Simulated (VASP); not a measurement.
# CaTiF6 (Amm2) in VASP: a series of runs

Aim: see how the results for CaTiF6 move with the level of theory and the settings. Levels: PBEsol, r2SCAN+rVV10. Tasks: single point.

Program: VASP 6.6.1. These are calculated values, not measurements. Logs are shortened: lines on timing, memory, paths and dates and some standing lists are left out, and cuts for length are marked.

## Step 1: The cell of the first run

Symmetry: Amm2, No. 38, orthorhombic system. The conventional cell has a = 3.081 Å, b = 6.691 Å, c = 10.939 Å, α = 90.00°, β = 90.00°, γ = 90.00°. Within 2.8 Å of Ca (site symmetry mm2) lie 8 F at 2.08 to 2.42 Å. Ti (site symmetry mm2) has 8 F at 1.93 to 2.12 Å within 2.6 Å. Within 2.6 Å of F (site symmetry m) lie 1 Ti at 1.93 Å and 4 F at 2.41 Å and 2 Ca at 2.42 Å. F (site symmetry mm2) has 2 Ca at 2.08 Å and 10 F at 2.84 to 3.08 Å within 3.1 Å. F (site symmetry m) has 2 Ti at 2.12 Å and 6 F at 2.15 to 2.84 Å and 1 Ca at 2.37 Å within 2.9 Å. Within 2.6 Å of F (site symmetry mm2) lie 2 Ti at 1.96 Å and 6 F at 2.41 to 2.44 Å.

## Step 2: Single point, PBEsol

File INCAR:

```
  PREC = Accurate
  ENCUT = 600
  EDIFF = 1E-6
  ISMEAR = -1
  SIGMA = 0.03
  LREAL = F
  LASPH = T
  NELM = 120
  ALGO = Normal
  ISIF = 2
  LWAVE = F
  LCHARG = F
  GGA = PS
  NBANDS = 42
  GGA_COMPAT = F
```

File KPOINTS:

```
Automatic mesh
0
Gamma
  6 4 4
```

File POSCAR:

```
CaTiF6
1.0
    3.0808777541      0.0000000000      0.0000000000
    0.0000000000      3.3456458981      5.4694377957
    0.0000000000     -3.3456458981      5.4694377957
Ca Ti F
1 1 6
Direct
    0.5000000000      0.4862369226      0.4862369226
    0.0000000000      1.0156792829      1.0156792829
    0.0000000000      0.8139873012      0.3491378053
    0.0000000000      0.3491378053      0.8139873012
    0.0000000000      0.3580150862      0.3580150862
    0.5000000000      0.7650844774      0.0858948815
    0.5000000000      0.0858948815      0.7650844774
    0.5000000000      0.1259652428      0.1259652428
```

Potentials or basis: VASP PAW PBE potentials, release 64 (Ca_sv, Ti_sv, F).

On the command line:

```console
$ cat potpaw_PBE.64/Ca_sv/POTCAR potpaw_PBE.64/Ti_sv/POTCAR potpaw_PBE.64/F/POTCAR > POTCAR
$ mpirun -np 1 vasp_std > vasp.out
```

OUTCAR:

```text
PREC = Accurate
   ENCUT = 600
   EDIFF = 1E-6
   ISMEAR = -1
   LREAL = F
   LASPH = T
   NELM = 120
   ISIF = 2
   GGA = PS

 ion  position               nearest neighbor table
   1  0.500  0.486  0.486-   5 2.08   5 2.08   7 2.37   6 2.37   3 2.42   3 2.42   4 2.42   4 2.42

   2  0.000  0.016  0.016-   3 1.93   4 1.93   8 1.96   8 1.96   6 2.12   6 2.12   7 2.12   7 2.12

   3  0.000  0.814  0.349-   2 1.93   1 2.42   1 2.42
   4  0.000  0.349  0.814-   2 1.93   1 2.42   1 2.42
   5  0.000  0.358  0.358-   1 2.08   1 2.08
   6  0.500  0.765  0.086-   2 2.12   2 2.12   1 2.37
   7  0.500  0.086  0.765-   2 2.12   2 2.12   1 2.37
   8  0.500  0.126  0.126-   2 1.96   2 1.96

  LATTYP: Found a base centered orthorhombic cell.
 ALAT       =     6.6912917962
 B/A-ratio  =     1.6347927911
 C/A-ratio  =     0.4604309374

  Lattice vectors:

 A1 = (   0.0000000000,   3.3456458981,  -5.4694377957)
 A2 = (   0.0000000000,   3.3456458981,   5.4694377957)
 A3 = (   3.0808777541,   0.0000000000,   0.0000000000)

Analysis of symmetry for initial positions (statically):
=====================================================================
 Subroutine PRICEL returns:
 Original cell was already a primitive cell.

 Routine SETGRP: Setting up the symmetry group for a
 base centered orthorhombic supercell.

 Subroutine GETGRP returns: Found  4 space group operations
 (whereof  4 operations were pure point group operations)
 out of a pool of  8 trial point group operations.

The static configuration has the point symmetry C_2v.

Analysis of symmetry for dynamics (positions and initial velocities):
=====================================================================
 Subroutine PRICEL returns:
 Original cell was already a primitive cell.

 Routine SETGRP: Setting up the symmetry group for a
 base centered orthorhombic supercell.

 Subroutine GETGRP returns: Found  4 space group operations
 (whereof  4 operations were pure point group operations)
 out of a pool of  8 trial point group operations.

The dynamic configuration has the point symmetry C_2v.

 Subroutine INISYM returns: Found  4 space group operations
 (whereof  4 operations are pure point group operations),
 and found     1 'primitive' translations

----------------------------------------------------------------------------------------

                                     Primitive cell

  volume of cell :     112.7527

  direct lattice vectors                    reciprocal lattice vectors
     3.080877754  0.000000000  0.000000000     0.324582823  0.000000000  0.000000000
     0.000000000  3.345645898  5.469437796     0.000000000  0.149447974  0.091417074
     0.000000000 -3.345645898  5.469437796     0.000000000 -0.149447974  0.091417074

  length of vectors
     3.080877754  6.411559582  6.411559582     0.324582823  0.175190691  0.175190691

  position of ions in fractional coordinates (direct lattice)
     0.500000000  0.486236923  0.486236923
     0.000000000  0.015679283  0.015679283
     0.000000000  0.813987301  0.349137805
     0.000000000  0.349137805  0.813987301
     0.000000000  0.358015086  0.358015086
     0.500000000  0.765084477  0.085894882
     0.500000000  0.085894882  0.765084477
     0.500000000  0.125965243  0.125965243

  ion indices of the primitive-cell ions
   primitive index   ion index
                 1           1
                 2           2
                 3           3
                 4           4
                 5           5
                 6           6
                 7           7
                 8           8

----------------------------------------------------------------------------------------

 KPOINTS: Automatic mesh

Automatic generation of k-mesh.
 Grid dimensions read from file:
 generate k-points for:    6    4    4

 Generating k-lattice:

  Cartesian coordinates                     Fractional coordinates (reciprocal lattice)
     0.054097137  0.000000000  0.000000000     0.166666667  0.000000000  0.000000000
     0.000000000  0.037361993  0.022854269     0.000000000  0.250000000  0.000000000
     0.000000000 -0.037361993  0.022854269     0.000000000  0.000000000  0.250000000

  Length of vectors
     0.054097137  0.043797673  0.043797673

  Shift w.r.t. Gamma in fractional coordinates (k-lattice)
     0.000000000  0.000000000  0.000000000

 Subroutine IBZKPT returns following result:
 ===========================================

 Found     28 irreducible k-points:

 Following reciprocal coordinates:
            Coordinates               Weight
  0.000000  0.000000  0.000000      1.000000
  0.166667  0.000000  0.000000      2.000000
  0.333333  0.000000  0.000000      2.000000
  0.500000  0.000000  0.000000      1.000000
  0.000000  0.250000  0.000000      4.000000
  0.166667  0.250000  0.000000      8.000000
[... 16 lines left out ...]
  0.333333 -0.250000  0.250000      4.000000
  0.500000 -0.250000  0.250000      2.000000
 [... further k-points ...]
   k-points           NKPTS =     28   k-points in BZ     NKDIM =     28   number of bands    NBANDS=     42
   number of dos      NEDOS =    301   number of ions     NIONS =      8
   total plane-waves  NPLWV =  81648
   dimension x,y,z NGX =    28 NGY =   54 NGZ =   54
   dimension x,y,z NGXF=    56 NGYF=  108 NGZF=  108
   ions per type =               1   1   6
   NGX,Y,Z   is equivalent  to a cutoff of  15.11, 14.00, 14.00 a.u.
   NGXF,Y,Z  is equivalent  to a cutoff of  30.22, 28.00, 28.00 a.u.
 SYSTEM =  unknown system
   PREC   = accura    normal or accurate (medium, high low for compatibility)
   ISTART =      0    job   : 0-new  1-cont  2-samecut
   ICHARG =      2    charge: 1-file 2-atom 10-const
   ISPIN  =      1    spin polarized calculation?
   LNONCOLLINEAR =      F non collinear calculations
   LSORBIT =      F    spin-orbit coupling
   LASPH  =      T    aspherical Exc in radial PAW
   ENCUT  =  600.0 eV  44.10 Ry    6.64 a.u.   6.15 12.81 12.81*2*pi/ulx,y,z
   NELM   =    120;   NELMIN=  2; NELMDL= -5     # of ELM steps
   EDIFF  = 0.1E-05   stopping-criterion for ELM
   LREAL  =      F    real-space projection
   EDIFFG = 0.1E-04   stopping-criterion for IOM
   NSW    =      0    number of steps for IOM
   IBRION =     -1    ionic relax: 0-MD 1-quasi-New 2-CG
   NFREE  =      0    steps in history (QN), initial steepest desc. (CG)
   ISIF   =      2    stress and relaxation
   ISYM   =      2    0-nonsym 1-usesym 2-fastsym
   POTIM  = 0.5000    time-step for ionic-motion
   TEBEG  =    0.0;   TEEND  =   0.0 temperature during run
   PSTRESS=    0.0 pullay stress
   NELECT =      64.0000    total number of electrons
   NUPDOWN=      -1.0000    fix difference up-down
   EMIN   =  10.00;   EMAX   =-10.00  energy-range for DOS
   EFERMI =   0.00;   METHOD = LEGACY
   ISMEAR =    -1;   SIGMA  =   0.03  broadening in eV -4-tet -1-fermi 0-gaus
   EFERMI_NEDOS =   21; number of points for ismear=-14 and -15
   IALGO  =     38    algorithm
   IMIX   =      4    mixing-type and parameters
     AMIX     =   0.40;   BMIX     =  1.00
     AMIX_MAG =   1.60;   BMIX_MAG =  1.00
  volume/ion in A,a.u.               =      14.09        95.11
  Fermi-wavevector in a.u.,A,eV,Ry     =   1.355478  2.561482 24.998262  1.837320
  Thomas-Fermi vector in A             =   2.482562
   LORBIT       =      0    0 simple, 1 ext, 2 COOP (PROOUT), +10 PAW based schemes
   GGA     = PS    functional components
   LHFCALC =     F    Hartree Fock is set to
   AEXX    =    0.0000 exact exchange contribution
   IVDW    =     0    specifies the selected vdW correction
   LEPSILON=     F    determine dielectric tensor
   LRPA    =     F    only Hartree local field effects (RPA)
 non-spin polarized calculation
  energy-cutoff  :      600.00
  volume of cell :      112.75
 maximum number of plane-waves:      3788
 NGX is ok and might be reduce to    28
   NGX = 13   NGY = 25   NGZ = 25

 number of electron      64.0000008 magnetization

 Free energy of the ion-electron system (eV)
  ---------------------------------------------------
  ext. energy  EPLUGINS =         0.00000000
  ---------------------------------------------------
  free energy    TOTEN  =       -48.81123739 eV

  energy without entropy =      -48.81123739  energy(sigma->0) =      -48.81123739

 E-fermi :  -0.5519     XC(G=0):  -8.9974

 val. band max:       -1.2540848747   @ k =   0.0000   0.0000   0.0000
 cond. band min:       0.8176056141   @ k =   0.5000   0.5000   0.5000
 fundamental gap:      2.0716904888
 Fermi energy:        -0.5518857088

 k-point     1 :       0.0000    0.0000    0.0000
  band No.  band energies     occupation
      1     -58.7080      2.00000
      2     -37.3057      2.00000
      3     -35.1093      2.00000
      4     -34.9590      2.00000
      5     -34.8797      2.00000
      6     -23.6800      2.00000
[... 34 lines left out ...]
     41       8.3610      0.00000
     42       9.0232      0.00000

 k-point     2 :       0.1667    0.0000    0.0000
  band No.  band energies     occupation
      1     -58.7016      2.00000
      2     -37.2767      2.00000
      3     -35.0902      2.00000
      4     -34.9711      2.00000
      5     -34.9472      2.00000
      6     -23.5205      2.00000
[... 34 lines left out ...]
     41       8.3735      0.00000
     42       8.7366      0.00000

 k-point     3 :       0.3333    0.0000    0.0000
  band No.  band energies     occupation
      1     -58.6888      2.00000
      2     -37.2180      2.00000
      3     -35.1570      2.00000
      4     -35.0429      2.00000
      5     -34.9237      2.00000
      6     -23.1702      2.00000
[... 34 lines left out ...]
     41       8.5295      0.00000
     42       8.7668      0.00000

 k-point     4 :       0.5000    0.0000    0.0000
  band No.  band energies     occupation
      1     -58.6824      2.00000
      2     -37.1882      2.00000
      3     -35.2430      2.00000
      4     -35.0234      2.00000
      5     -34.9119      2.00000
      6     -22.9728      2.00000
[... 844 lines left out ...]
     41       8.6073      0.00000
     42       8.7503      0.00000

 k-point    23 :       0.3333   -0.2500    0.2500
  band No.  band energies     occupation
      1     -58.6888      2.00000
      2     -37.2180      2.00000
      3     -35.1571      2.00000
      4     -35.0429      2.00000
      5     -34.9235      2.00000
      6     -23.1979      2.00000
[... 34 lines left out ...]
     41       8.4555      0.00000
     42       9.2691      0.00000

 k-point    24 :       0.5000   -0.2500    0.2500
  band No.  band energies     occupation
      1     -58.6824      2.00000
      2     -37.1881      2.00000
      3     -35.2432      2.00000
      4     -35.0234      2.00000
      5     -34.9120      2.00000
      6     -22.9729      2.00000
[... 34 lines left out ...]
     41       8.5802      0.00000
     42       9.5301      0.00000

 [... further k-points ...]

------------------------ aborting loop because EDIFF is reached ----------------------------------------

  FORCE on cell =-STRESS in cart. coord.  units (eV):
  Direction    XX          YY          ZZ          XY          YZ          ZX
  --------------------------------------------------------------------------------------
  -------------------------------------------------------------------------------------
  Total        0.4294153      0.2852087      0.1108157      0.0000000      0.0000000      0.0000000
  in kB        6.1018416      4.0527161      1.5746522      0.0000000      0.0000000      0.0000000
  external PRESSURE =       3.9097366 kB  Pullay stress =       0.0000000 kB

 VOLUME and BASIS-vectors are now :
 -----------------------------------------------------------------------------
  energy-cutoff  :      600.00
  volume of cell :      112.75
      direct lattice vectors                 reciprocal lattice vectors
     3.080877754  0.000000000  0.000000000     0.324582823  0.000000000  0.000000000
     0.000000000  3.345645898  5.469437796     0.000000000  0.149447974  0.091417074
     0.000000000 -3.345645898  5.469437796     0.000000000 -0.149447974  0.091417074

 POSITION                                       TOTAL-FORCE (eV/Angst)
 -----------------------------------------------------------------------------------
      1.54044      0.00000      5.31889         0.000000      0.000000      0.097326
      0.00000      0.00000      0.17151         0.000000      0.000000     -0.078535
      0.00000      1.55522      6.36164         0.000000     -0.068030      0.035810
      0.00000     -1.55522      6.36164         0.000000      0.068030      0.035810
      0.00000      0.00000      3.91628         0.000000      0.000000     -0.110484
      1.54044      2.27233      4.65438         0.000000     -0.017096     -0.035007
      1.54044     -2.27233      4.65438         0.000000      0.017096     -0.035007
      1.54044      0.00000      1.37792         0.000000      0.000000      0.090089
 -----------------------------------------------------------------------------------
    total drift:                                0.000000      0.000000     -0.000343

  FREE ENERGIE OF THE ION-ELECTRON SYSTEM (eV)
  ---------------------------------------------------
  free  energy   TOTEN  =       -48.8112373948 eV

  energy  without entropy=      -48.8112373947  energy(sigma->0) =      -48.81123739
```

Run time: 7.3 min. Hardware: 1 thread of Oxide Virtual Turin-like, shared host; peak memory 0.32 GiB.

What came out:

| Property | Result |
| --- | --- |
| Free energy | -48.8112 eV |
| Pressure | 0.4 GPa |
| Largest force | 0.110 eV/Å |
| Band gap on the k mesh | 2.07 eV (least direct gap 2.17 eV) |

Forces in eV/Å, atoms in the order of the input:
```
Ca   0.000  0.000  0.097
Ti   0.000  0.000 -0.079
F    0.000 -0.068  0.036
F    0.000  0.068  0.036
F    0.000  0.000 -0.110
F    0.000 -0.017 -0.035
F    0.000  0.017 -0.035
F    0.000  0.000  0.090
```

Caveat: the PAW data sets were made with another functional, which shifts forces and pressure a little. A k mesh can miss the band edges.

## Step 3: Single point, r2SCAN+rVV10

This run uses another cell than the first one, of 12.66 Å³/atom.

File POSCAR:

```
CaTiF6
1.0
    3.1006793329      0.0000000000      0.0000000000
    0.0000000000      3.3322932958      4.8998642604
    0.0000000000     -3.3322932958      4.8998642604
Ca Ti F
1 1 6
Direct
    0.5000000000      0.4910550326      0.4910550326
    0.0000000000      1.0157893170      1.0157893170
    0.0000000000      0.8235001935      0.3591310025
    0.0000000000      0.3591310025      0.8235001935
    0.0000000000      0.3471895343      0.3471895343
    0.5000000000      0.7521413118      0.0765162207
    0.5000000000      0.0765162207      0.7521413118
    0.5000000000      0.1346783876      0.1346783876
```

File INCAR.step1:

```
SYSTEM = CaTiF6
PREC = Accurate
ENCUT = 660
ISMEAR = -1
SIGMA = 0.03
LREAL = .FALSE.
LASPH = .TRUE.
NELM = 120
NBANDS = 42
GGA = PE
ALGO = Normal
EDIFF = 1E-5
LWAVE = .TRUE.
LCHARG = .FALSE.
GGA_COMPAT = .FALSE.
```

File INCAR.step2:

```
SYSTEM = CaTiF6
PREC = Accurate
ENCUT = 660
EDIFF = 1E-6
ISMEAR = -1
SIGMA = 0.03
LREAL = .FALSE.
LASPH = .TRUE.
NELM = 120
ALGO = Normal
ISIF = 2
LWAVE = .FALSE.
LCHARG = .FALSE.
METAGGA = R2SCAN
LMIXTAU = .TRUE.
LUSE_VDW = .TRUE.
IVDW_NL = 2
BPARAM = 11.95
CPARAM = 0.0093
NBANDS = 42
ISTART = 1
GGA_COMPAT = .FALSE.
```

File KPOINTS:

```
Automatic mesh
0
G
  8 4 4
  0 0 0
```

Potentials or basis: VASP PAW PBE potentials, release 64 (Ca_sv, Ti_sv, F).

On the command line:

```console
$ cat potpaw_PBE.64/Ca_sv/POTCAR potpaw_PBE.64/Ti_sv/POTCAR potpaw_PBE.64/F/POTCAR > POTCAR
$ cp INCAR.step1 INCAR
$ mpirun -np 1 vasp_std > vasp.out
$ cp INCAR.step2 INCAR
$ mpirun -np 1 vasp_std > vasp.out
```

Run time: 31 min. Hardware: 1 thread of Oxide Virtual Turin-like, shared host; peak memory 0.62 GiB.

The run converged. Its results:

* Free energy: -65.0722 eV
* Pressure: 0.7 GPa
* Largest force: 0.187 eV/Å
* Band gap on the k mesh: 2.32 eV (least direct gap 2.42 eV)

Forces in eV/Å, atoms in the order of the input:
```
Ca   0.000  0.000  0.170
Ti   0.000  0.000 -0.144
F    0.000 -0.103  0.053
F    0.000  0.103  0.053
F    0.000  0.000 -0.187
F    0.000 -0.014 -0.043
F    0.000  0.014 -0.043
F    0.000  0.000  0.140
```

Stress tensor (GPa, compression positive):
```
1.15 0.00 0.00
0.00 0.68 0.00
0.00 0.00 0.28
```

Levels at points of the mesh, in eV from the valence-band top:
| k point | band 28 | band 29 | band 30 | band 31 | band 32 | band 33 | band 34 | band 35 | band 36 | band 37 |
| --- | --- | --- | --- | --- | --- | --- | --- | --- | --- | --- |
| (0.00, 0.00, 0.00) | -1.76 | -1.25 | -0.38 | -0.30 | 0.00 | 2.51 | 3.30 | 3.42 | 4.27 | 4.52 |
| (0.50, 0.00, 0.00) | -1.86 | -1.24 | -0.56 | -0.32 | -0.09 | 2.33 | 3.57 | 3.84 | 3.85 | 4.30 |
| (0.00, 0.50, 0.00) | -1.89 | -1.32 | -0.49 | -0.31 | -0.14 | 2.53 | 3.20 | 3.44 | 4.38 | 4.52 |
| (0.50, 0.50, 0.00) | -2.05 | -1.18 | -0.51 | -0.34 | -0.12 | 2.33 | 3.63 | 3.77 | 3.85 | 4.39 |
| (0.00, 0.50, 0.50) | -1.87 | -1.18 | -0.56 | -0.34 | -0.04 | 2.52 | 3.30 | 3.41 | 4.25 | 4.53 |
| (0.50, 0.50, 0.50) | -1.83 | -1.27 | -0.55 | -0.35 | -0.19 | 2.32 | 3.63 | 3.84 | 3.84 | 4.26 |

Caveat: the PAW data sets were made with another functional, which shifts forces and pressure a little.
